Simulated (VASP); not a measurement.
InSbO2:

```xyz
8
Lattice="3.8301 0.0000 0.0000 -1.9151 3.3170 0.0000 0.0000 0.0000 12.7503" Properties=species:S:1:pos:R:3 pbc="T T T"
In    0.0000    2.2113    3.1876
In    1.9151    1.1057    9.5627
Sb    0.0000    0.0000    6.3751
Sb    0.0000    0.0000    0.0000
O     0.0000    2.2113    1.1370
O     1.9151    1.1057    7.5122
O     1.9151    1.1057   11.6132
O     0.0000    2.2113    5.2381
```

The cell was built by a generator and needn't be a form met in nature.

| Property | Result |
| --- | --- |
| Program | VASP 6.6.1 |
| Task | relaxation of cell and atoms |
| Functional | PBE |
| Potentials or basis | VASP PAW PBE potentials, release 64 (In_d, Sb, O) |
| Cutoff | 520 eV |
| k mesh | 4 × 4 × 1 |
| Occupations | gaussian, width 0.15 eV |
| Spin | no spin polarisation |

At the start: pressure -2.8 GPa; volume 20.25 Å³/atom.

Q: Where does the relaxation end?

A: Over 13 steps the energy falls by 218.3 meV/atom and the volume is 18.45 Å³/atom (-8.9 %); space group P6_3/mmc (No. 194, to 0.05 Å).

Step by step:
```csv
step,energy change (eV),largest force (eV/Å),pressure (GPa),volume (Å³)
1,0.0000,1.8341,-2.79,161.99
2,-1.3767,0.0818,-2.35,153.22
3,-1.6412,0.0536,0.42,147.86
4,-0.8027,1.6742,13.07,136.40
5,-1.6756,0.2539,1.24,146.13
6,-1.6755,0.3294,2.11,145.41
7,-1.6767,0.2947,1.82,145.77
8,-1.7261,0.0835,-1.29,150.55
9,-1.7275,0.1244,-0.91,149.83
10,-1.7415,0.1061,-0.31,148.49
11,-1.7404,0.0994,0.24,147.28
12,-1.7426,0.1145,-0.05,147.94
13,-1.7461,0.0772,-0.06,147.60
```

Final structure:
```
In Sb O
1.0
     3.43280    0.00000    0.00000
    -1.71640    2.97289    0.00000
     0.00000    0.00000   14.46295
In Sb O
2 2 4
Direct
  0.33333 0.66667 0.25000
  0.66667 0.33333 0.75000
  0.00000 0.00000 0.50000
  0.00000 0.00000 0.00000
  0.33333 0.66667 0.07916
  0.66667 0.33333 0.57916
  0.66667 0.33333 0.92084
  0.33333 0.66667 0.42084
```

Caveat: the k mesh is coarse (spacing up to 0.49 Å⁻¹), so the values aren't converged; the relaxation stopped at a loose force limit of 0.08 eV/Å, so its end isn't a converged minimum.

Time and hardware: the PBE cell relaxation behind this (8 atoms in its input) needed 92 s of wall time on one MPI rank of Intel Xeon 6975P-C (Granite Rapids). The command was `mpirun -np 1 vasp_std > vasp.out`. The host was shared with other jobs.
